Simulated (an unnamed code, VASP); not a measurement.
## ZrN (ZrN strained to the junction's net): VASP beside the unnamed code

Aim: how closely do two programs agree when they are given the same cell, functional and k mesh? The cell is generated by rule, not measured, and may not be a known phase. The structure shown is the end of the unnamed-code relaxation below.

Main program and level: unnamed code; plane waves, with VASP 6.6.1 beside it; PBE.

## Step 1: The starting structure

It takes space group R-3m (No. 166, trigonal). The conventional cell has a = 3.150 Å, b = 3.150 Å, c = 8.162 Å, α = 90.00°, β = 90.00°, γ = 120.00°. Zr has 6 N at 2.27 Å nearest. Nearest to N lie 6 Zr at 2.27 Å. Farther neighbours and most contacts between anions are not listed.

As a file:

```cif
data_structure
_symmetry_space_group_name_H-M 'R-3m:H'
_symmetry_Int_Tables_number 166
_cell_length_a 3.1500
_cell_length_b 3.1500
_cell_length_c 8.1625
_cell_angle_alpha 90.000
_cell_angle_beta 90.000
_cell_angle_gamma 120.000
_cell_volume 70.14
loop_
_atom_site_label
_atom_site_type_symbol
_atom_site_symmetry_multiplicity
_atom_site_Wyckoff_symbol
_atom_site_fract_x
_atom_site_fract_y
_atom_site_fract_z
_atom_site_occupancy
Zr1 Zr 3 a 0.00000 0.00000 0.00000 1
N1 N 3 b 0.33333 0.66667 0.16667 1
```

## Step 2: unnamed code: relaxation, PBE

The unnamed code runs on its default PAW (the set named soft_2) files.

This run makes the geometry at which the two programs are then compared.

input.yaml reads:

```yaml
crystal:
  lattice:
    - [3.15, 0.0, 0.0]
    - [-1.575, 2.7279800219, 0.0]
    - [0.0, 0.0, 8.1435124324]
  atoms:
    - { symbol: Zr, position: [0.0, 0.0, 0.0] }
    - { symbol: "N", position: [0.3333333333, 0.6666666667, 0.1666666667] }
    - { symbol: Zr, position: [0.6666666667, 0.3333333333, 0.3333333333] }
    - { symbol: "N", position: [0.0, 0.0, 0.5] }
    - { symbol: Zr, position: [0.3333333333, 0.6666666667, 0.6666666667] }
    - { symbol: "N", position: [0.6666666667, 0.3333333333, 0.8333333333] }
kpoints:
  mp_grid: { grid: [12, 12, 4] }
scf:
  occupations: { method: fermi_dirac, width: 0.1 }
  max_iter: 150
hamiltonian:
  xc: pbe
relax:
  f_tol: 0.01
  max_steps: 40
  cell: { fix: [a, b, angles] }
```

The run is started by

```
> dft run input.yaml --threads 4 --pin off --max-ram 10240MiB --backend cpu --events-out ev --progress --plain --runs-dir out
```

Numbers of over 12 decimals in the logs are rounded to 6 here.

Output:

```text
Engine: dft, x86_64-unknown-linux-gnu
Pseudopotentials: kind: paw
Pseudopotential: Zr, paw, valence charge 12, recommended cutoff 420 eV (normal), Zr.paw
Pseudopotential: N, paw, valence charge 5, recommended cutoff 420 eV (normal), N.paw
Functional definition: PBE
  parameter kappa = 0.804
  parameter beta = 0.066725
  exchange = pbe_x(kappa = kappa, mu = beta*pi^2/3)
  correlation = pbe_c(beta = beta)
Crystal: 6 atoms, lattice volume = 69.978 Å³
Basis set: ecut = 420 eV, 1359 PW (Γ), exchange–correlation on 48×48×120 points (8 copies of the dense FFT grid, shifted against one another)
Bands: 32, of which v1, the nominal top of the filled ones, is band 26 counted from 1 (25 counted from 0)
Symmetry: 36 space group operations
Space group: R-3m (ITA 166), of the structure as read, at distance tolerance 4.1e-5 Å
k-points: 69 of 576
Non-local potential: Zr, projectors of the file, l = 0: 3, l = 1: 2, l = 2: 2, l = 3: 2
Non-local potential: N, projectors of the file, l = 0: 2, l = 1: 2, l = 2: 1
PAW form: soft (Blöchl's): semilocal exchange-correlation on the pseudo side does not see the compensation charge
PAW one-centre angular grid: Zr, 590 points (default); XC on 64 Gauss nodes
PAW one-centre angular grid: N, 110 points (default); XC on 64 Gauss nodes
Initial density: superposition of atomic densities (neutral atoms: chi_scale 0, normalization atom), corrected by the library's trained network
Initial wavefunctions: pseudopotential atomic-orbital guess
Functional: x = pbe(κ = 0.804, μ = 0.219515), c = pbe(β = 0.066725)
SCF iter   1: F=—  HF=-13713.770847 eV  |F-HF|=—  |Δ(HF+E_count)|=         —  Δρ=1.69e-3  dr2=1.86e-3  ethr=1.77e-3  ⟨swp⟩=4.7  Hψ=8488  notcnv=0
preconditioner: auto → Kerker (q_TF=auto, 2.588 Å⁻¹)  [metal: Δε(μ)=0.024 eV  Ē_g=17.542 eV  σ=0.100 eV  W_gap=0.06  n_scr=24 (ndim 8)  ℏωp=29.8 eV  f_vac=0.000  D(μ)=1.84/eV (n_scr^D=4)]
SCF iter   2: F=—  HF=-13713.768763 eV  |F-HF|=—  |Δ(HF+E_count)|=   2.08e-3  Δρ=6.99e-4  dr2=2.13e-4  ethr=3.64e-6  ⟨swp⟩=2.0  Hψ=4507  notcnv=0
SCF iter   3: F=—  HF=-13713.768810 eV  |F-HF|=—  |Δ(HF+E_count)|=   4.70e-5  Δρ=3.05e-4  dr2=5.04e-5  ethr=4.18e-7  ⟨swp⟩=1.9  Hψ=2637  notcnv=0
SCF iter   4: F=—  HF=-13713.768833 eV  |F-HF|=—  |Δ(HF+E_count)|=   2.29e-5  Δρ=5.04e-5  dr2=1.56e-6  ethr=9.89e-8  ⟨swp⟩=3.0  Hψ=4189  notcnv=0
SCF iter   5: F=—  HF=-13713.768833 eV  |F-HF|=—  |Δ(HF+E_count)|=   6.49e-8  Δρ=1.62e-5  dr2=1.75e-7  ethr=3.06e-9  ⟨swp⟩=2.0  Hψ=3112  notcnv=0
SCF iter   6: F=-13713.768833 eV  HF=-13713.768833 eV  |F-HF|=1.36e-9  |Δ(HF+E_count)|=   2.94e-8  Δρ=3.18e-6  dr2=4.10e-9  ethr=1.96e-10  ⟨swp⟩=4.0  Hψ=6937  notcnv=0
SCF 1 converged in 6 iterations: F = -13713.768833 eV  dr2 = 4.10e-9
  greatest PAW one-centre occupation: 0.996 electrons in one spin orbital (limit 2), on the Zr atom at site 4 (counted from 0), in its partial waves of l = 0
relax step   1: F+E_penalty+E_count = -13713.76883319 eV  Δ(F+E_penalty+E_count) = +0.000e0 eV  max|allowed force component| = 4.650e-27 eV/Å  Δτ_max = 0.0000 Å  P = +10.568 GPa  Ω = 69.978 Å³  fix = [a, b, alpha, beta, gamma]  reactions: a +15.305, b +15.305 GPa  (6 SCF iters, dr2 threshold 1.00e-7 eV, accepted)
[...]
relax step   2: F+E_penalty+E_count = -13713.76828608 eV  Δ(F+E_penalty+E_count) = +5.471e-4 eV  max|allowed force component| = 1.816e-25 eV/Å  Δτ_max = 0.0000 Å  P = +9.302 GPa  Ω = 70.281 Å³  energy of the carried Pulay correction = -6.927e-4 eV  fix = [a, b, alpha, beta, gamma]  reactions: a +14.421, b +14.421 GPa  (4 SCF iters, dr2 threshold 6.00e-7 eV, accepted)
[...]
relax step   3: F+E_penalty+E_count = -13713.76901340 eV  Δ(F+E_penalty+E_count) = -7.273e-4 eV  max|allowed force component| = 5.708e-26 eV/Å  Δτ_max = 0.0000 Å  P = +9.882 GPa  Ω = 70.141 Å³  energy of the carried Pulay correction = -3.741e-4 eV  fix = [a, b, alpha, beta, gamma]  reactions: a +14.825, b +14.825 GPa  (4 SCF iters, dr2 threshold 6.00e-7 eV, accepted)
[...]
relax step   4: F+E_penalty+E_count = -13713.76940878 eV  Δ(F+E_penalty+E_count) = -3.954e-4 eV  max|allowed force component| = 4.762e-28 eV/Å  Δτ_max = 0.0000 Å  P = +9.890 GPa  Ω = 70.141 Å³  fix = [a, b, alpha, beta, gamma]  reactions: a +14.829, b +14.829 GPa  stress off target by 1.13e-2 GPa on what of the cell is left free  SCF on the basis re-selected at this cell (its energy is not comparable with the rows above)  (5 SCF iters)
basis re-selected at this cell: Δ(F+E_penalty+E_count) = -3.954e-4 eV, ΔP = +0.008 GPa vs the last step (what re-selecting the basis moved, of the pressure what is left beyond the Pulay correction that the steps carried, after the strain that the cell walked since its last selection, with what the two solves' SCF thresholds leave and, on support functions, any second-order correction that the steps lacked; it is no m [...]
SCF converged after 5 iterations
Free energy (F): -13713.769409 eV
Harris-Foulkes:  -13713.769409 eV  (|F-HF|=3.64e-12)
Internal energy: -13713.708836 eV  (E = F + TS)
E sigma→0 (E₀):  -13713.739123 eV
Entropy (-TS):   -0.060572 eV (-10.095 meV/atom)
Fermi energy:    18.209136 eV
--- Per-component energies (eV) ---
  E_band       = -49.123276
  E_kinetic    = 1409.513841
  E_local      = -1815.534467  (includes V_loc(G=0)·N_el)
  E_nonlocal   = 369.862425
  E_hartree    = 548.753732
  E_xc         = -674.859734
  E_vxc        = -815.011998  (∫ρ·V_xc dr)
  E_paw        = -9241.790636  (= ΣΔE_a)
  E_vpaw       = -295.460879  (= ΣTr[D̂ρ^β])
  E_aug_tail   = 0.000344  (compensation charges beyond the density's cutoff)
  E_ewald      = -4309.654343
  E_smearing   = -0.060572  (= −TS)
  E_closure    = -0.000000  (closes the sum)
  Σ components = -13713.769409   (vs F -13713.769409, Δ=0.00e0)
--- Forces (eV/Å), atoms counted from 1 ---
  atom   1  Zr    -0.00000000     0.00000000     0.00000000
  atom   2  N      0.00000000     0.00000000     0.00000000
  atom   3  Zr    -0.00000000     0.00000000    -0.00000000
  atom   4  N     -0.00000000     0.00000000     0.00000000
  atom   5  Zr    -0.00000000     0.00000000     0.00000000
  atom   6  N     -0.00000000    -0.00000000     0.00000000
  max |Σ_I F_I| component: 1.45e-27 eV/Å
--- Stress (GPa, compression-positive) ---
       14.829041      -0.000000       0.000000
       -0.000000      14.829041       0.000000
        0.000000       0.000000       0.011322
  P = ⅓ Tr σ = 9.8898 GPa (98.898 kbar)
--- Relaxed structure (3 steps of the walk, 3 accepted, 1 SCFs on fresh bases) ---
  F+E_penalty+E_count = -13713.76940878 eV   max|allowed force component| = 4.762e-28 eV/Å   (the final SCF, on the basis selected at the relaxed cell)
  cell:  # Å, volume = 70.1414 Å³
    - [3.150000, 0, 0]
    - [-1.575000, 2.727980, 0]
    - [0, 0, 8.162487]
  atoms:
    - { symbol: Zr, position: [0, 0, 0] }
    - { symbol: N, position: [0.333333, 0.666667, 0.166667] }
    - { symbol: Zr, position: [0.666667, 0.333333, 0.333333] }
    - { symbol: N, position: [0, 0, 0.500000] }
    - { symbol: Zr, position: [0.333333, 0.666667, 0.666667] }
    - { symbol: N, position: [0.666667, 0.333333, 0.833333] }
```

Run time: 11 s. Hardware: 4 threads of Intel Xeon Platinum 8259CL at 2.50GHz (Skylake/Cascade Lake), shared host; peak memory 0.54 GiB.

## Step 3: VASP: single point, PBE

The same cell, functional, mesh and smearing now go to VASP, with its own data sets.

Lines of VASP's logs that name or quote its potential files are left out.

INCAR reads:

```
SYSTEM = ZrN
PREC = Accurate
ENCUT = 600
EDIFF = 1E-06
NELM = 120
ISMEAR = -1
SIGMA = 0.1
LREAL = .FALSE.
ALGO = Normal
GGA = PE
NBANDS = 31
LASPH = .TRUE.
LORBIT = 11
LWAVE = .FALSE.
LCHARG = .FALSE.
ISIF = 2
GGA_COMPAT = .FALSE.
KPAR = 2
```

POSCAR reads:

```
ZrN
1.0
    3.1500000000      0.0000000000      0.0000000000
   -1.5750000000      2.7279800219      0.0000000000
    0.0000000000      0.0000000000      8.1624868421
Zr N
3 3
Direct
    0.0000000000      0.0000000000      0.0000000000
    0.6666666667      0.3333333333      0.3333333333
    0.3333333333      0.6666666667      0.6666666667
    0.3333333333      0.6666666667      0.1666666667
    0.0000000000      0.0000000000      0.5000000000
    0.6666666667      0.3333333333      0.8333333333
```

KPOINTS reads:

```
Automatic mesh
0
Gamma
12 12 4
0 0 0
```

The projector-augmented-wave data sets are Zr_sv and N (PBE family, release 64).

The run is started by

```
> mpirun -np 2 vasp_std
```

Output:

```text
[banner, memory and clock lines left out]
running    2 mpi-ranks, on    1 nodes
 distrk:  each k-point on    1 cores,    2 groups
 distr:  one band on    1 cores,    1 groups

 POSCAR found type information on POSCAR ZrN
 POSCAR found :  2 types and       6 ions
 LDA part: xc-table for (Slater+PW92), standard interpolation
 POSCAR, INCAR and KPOINTS ok, starting setup
 FFT: planning ... GRIDC
 FFT: planning ... GRID_SOFT
 FFT: planning ... GRID
 WAVECAR not read
 entering main loop
       N       E                     dE             d eps       ncg     rms          rms(c)
DAV:   1     0.545222800991E+03    0.54522E+03   -0.30787E+04  4278   0.188E+03
DAV:   2    -0.237599464712E+02   -0.56898E+03   -0.55487E+03  5085   0.505E+02
DAV:   3    -0.689851531997E+02   -0.45225E+02   -0.44818E+02  6717   0.126E+02
DAV:   4    -0.712561444847E+02   -0.22710E+01   -0.22679E+01  6337   0.242E+01
DAV:   5    -0.713050073918E+02   -0.48863E-01   -0.48857E-01  5987   0.363E+00    0.400E+01
DAV:   6    -0.609772324625E+02    0.10328E+02   -0.63340E+01  4992   0.407E+01    0.172E+01
DAV:   7    -0.609733168306E+02    0.39156E-02   -0.55954E+00  6733   0.108E+01    0.971E+00
DAV:   8    -0.609589136513E+02    0.14403E-01   -0.30758E-01  5175   0.373E+00    0.984E-01
DAV:   9    -0.609487471619E+02    0.10166E-01   -0.13113E-01  5889   0.151E+00    0.684E-01
DAV:  10    -0.609480252844E+02    0.72188E-03   -0.17156E-02  5441   0.881E-01    0.184E-01
DAV:  11    -0.609480987856E+02   -0.73501E-04   -0.68111E-04  6559   0.198E-01    0.469E-02
DAV:  12    -0.609480745515E+02    0.24234E-04   -0.53714E-05  5770   0.443E-02    0.147E-02
DAV:  13    -0.609480748261E+02   -0.27460E-06   -0.27046E-06  4240   0.120E-02
   1 F= -.60948075E+02 E0= -.60917798E+02  d E =-.605530E-01
```

OUTCAR, selected parts (step 3):

```text
ion  position               nearest neighbor table
   1  0.000  0.000  0.000-   4 2.27   6 2.27   4 2.27   6 2.27   6 2.27   4 2.27   2 3.27   3 3.27
                             3 3.27   2 3.27   3 3.27   2 3.27
   2  0.667  0.333  0.333-   4 2.27   4 2.27   4 2.27   5 2.27   5 2.27   5 2.27   1 3.27   1 3.27
                             1 3.27   3 3.27   3 3.27   3 3.27
   3  0.333  0.667  0.667-   6 2.27   6 2.27   6 2.27   5 2.27   5 2.27   5 2.27   1 3.27   1 3.27
                             1 3.27   2 3.27   2 3.27   2 3.27
   4  0.333  0.667  0.167-   2 2.27   2 2.27   2 2.27   1 2.27   1 2.27   1 2.27
   5  0.000  0.000  0.500-   2 2.27   3 2.27   3 2.27   2 2.27   2 2.27   3 2.27
   6  0.667  0.333  0.833-   3 2.27   3 2.27   3 2.27   1 2.27   1 2.27   1 2.27

  LATTYP: Found a hexagonal cell.
 ALAT       =     3.1500000000
 C/A-ratio  =     2.5912656642

 Subroutine GETGRP returns: Found 12 space group operations
 (whereof 12 operations were pure point group operations)

The static configuration has the point symmetry D_3d.

 Found     69 irreducible k-points:

   k-points           NKPTS =     69   k-points in BZ     NKDIM =     69   number of bands    NBANDS=     31

   dimension x,y,z NGX =    28 NGY =   28 NGZ =   70
   dimension x,y,z NGXF=    56 NGYF=   56 NGZF=  140

   ENCUT  =  600.0 eV  44.10 Ry    6.64 a.u.   6.29  6.29 16.30*2*pi/ulx,y,z

   NELECT =      51.0000    total number of electrons

 k-points in reciprocal lattice and weights: Automatic mesh
   0.00000000  0.00000000  0.00000000       0.002
   0.08333333  0.00000000  0.00000000       0.010
   0.16666667  0.00000000  0.00000000       0.010
   0.25000000  0.00000000  0.00000000       0.010
   0.33333333  0.00000000  0.00000000       0.010
   0.41666667  0.00000000  0.00000000       0.010
   0.50000000  0.00000000  0.00000000       0.005
   0.08333333  0.08333333  0.00000000       0.010
   0.16666667  0.08333333  0.00000000       0.021
[...]
0.33333333  0.25000000  0.50000000       0.021
   0.33333333  0.33333333  0.50000000       0.003

 average (electrostatic) potential at core
       1 -71.8261       2 -71.8261       3 -71.8261       4 -57.1740       5 -57.1740
       6 -57.1740

 E-fermi :  12.3197

 k-point     1 :       0.0000    0.0000    0.0000
  band No.  band energies     occupation
    ...
     23       9.7816      2.00000
     24       9.7816      2.00000
     25      11.3979      1.99980
     26      12.1725      1.62681
     27      12.1725      1.62681
     28      13.7734      0.00000
     29      13.7734      0.00000
     30      14.0660      0.00000
     31      14.0670      0.00000

 k-point     2 :       0.0833    0.0000    0.0000
  band No.  band energies     occupation
    ...
     22       9.0160      2.00000
     23       9.2795      2.00000
     24       9.5102      2.00000
     25      11.5714      1.99888
     26      12.2344      1.40255
     27      12.4437      0.44906
     28      13.0130      0.00195
     29      13.5991      0.00001
     30      14.0182      0.00000
     31      14.3710      0.00000

 k-point     3 :       0.1667    0.0000    0.0000
  band No.  band energies     occupation
    ...
     22       7.9823      2.00000
     23       8.5439      2.00000
     24       8.9409      2.00000
     25      11.7397      1.99397
     26      11.9245      1.96231
     27      12.6370      0.08043
     28      13.1138      0.00071
     29      13.7929      0.00000
     30      14.0005      0.00000
     31      15.1535      0.00000

  Total        6.5670242      6.5670242      0.0874749     -0.0000000      0.0000000     -0.0000000
  in kB      150.0047344    150.0047344      1.9981125     -0.0000000      0.0000000     -0.0000000
  external PRESSURE =     100.6691938 kB  Pullay stress =       0.0000000 kB

  energy-cutoff  :      600.00
  volume of cell :       70.14
      direct lattice vectors                 reciprocal lattice vectors
     3.150000000  0.000000000  0.000000000     0.317460317  0.183285800  0.000000000
    -1.575000000  2.727980022  0.000000000     0.000000000  0.366571599  0.000000000
     0.000000000  0.000000000  8.162486842     0.000000000  0.000000000  0.122511683

 POSITION                                       TOTAL-FORCE (eV/Angst)
 -----------------------------------------------------------------------------------
      0.00000      0.00000      0.00000        -0.000000     -0.000000      0.000000
      1.57500      0.90933      2.72083         0.000000     -0.000000      0.000000
     -0.00000      1.81865      5.44166        -0.000000      0.000000     -0.000000
     -0.00000      1.81865      1.36041         0.000000     -0.000000     -0.000000
      0.00000      0.00000      4.08124         0.000000     -0.000000      0.000000
      1.57500      0.90933      6.80207         0.000000     -0.000000      0.000000
 -----------------------------------------------------------------------------------
    total drift:                               -0.000000      0.000000      0.000000

  FREE ENERGIE OF THE ION-ELECTRON SYSTEM (eV)
  ---------------------------------------------------
  free  energy   TOTEN  =       -60.9480748261 eV

  energy  without entropy=      -60.8875218338  energy(sigma->0) =      -60.91779833

 total charge
# of ion       s       p       d       tot
------------------------------------------
    1        2.167   6.039   1.712   9.918
    2        2.167   6.039   1.712   9.918
    3        2.167   6.039   1.712   9.918
    4        1.242   2.485   0.000   3.727
    5        1.242   2.485   0.000   3.727
    6        1.242   2.485   0.000   3.727
--------------------------------------------------
tot         10.228  25.573   5.135  40.937

[... 3 further parts left out ...]
```

This run has no spin polarisation. Its electron count is odd, so without a moment it is a metal by construction.

## Step 4: Side by side

Known differences besides the potentials themselves: the cutoff is 420 eV in the unnamed code and 600 eV in VASP; the unnamed code's pressure holds a Pulay correction, VASP's none. Total energies have different zeros and are not compared.

The two programs side by side:

```csv
quantity,unnamed code,VASP,difference
pressure (GPa),9.89,10.07,-0.18
```

## Step 5: What came out

| Item | Value |
| --- | --- |
| difference in pressure (single point, PBE) | -0.18 GPa |

In words: The difference in pressure is -0.18 GPa (single point, PBE), within the 1 GPa picked in this series as the mark of a large difference. How closely two codes agree says nothing of how well the functional describes the real material.

[Lines on the potential files, build, host, timing and source positions are cut from VASP's logs without a mark.]

[Logs are printed without paths, hosts, clocks, repeated set-up lines and the standing remarks that a program may print on its own settings, such as how far it seeks lower states.]

[Hosts, paths, dates, database ids (printed as entryN), source tags and the programs' standing remarks are cut or masked in the printed files.]

[VASP runs that did not converge can be left out without a line of their own.]
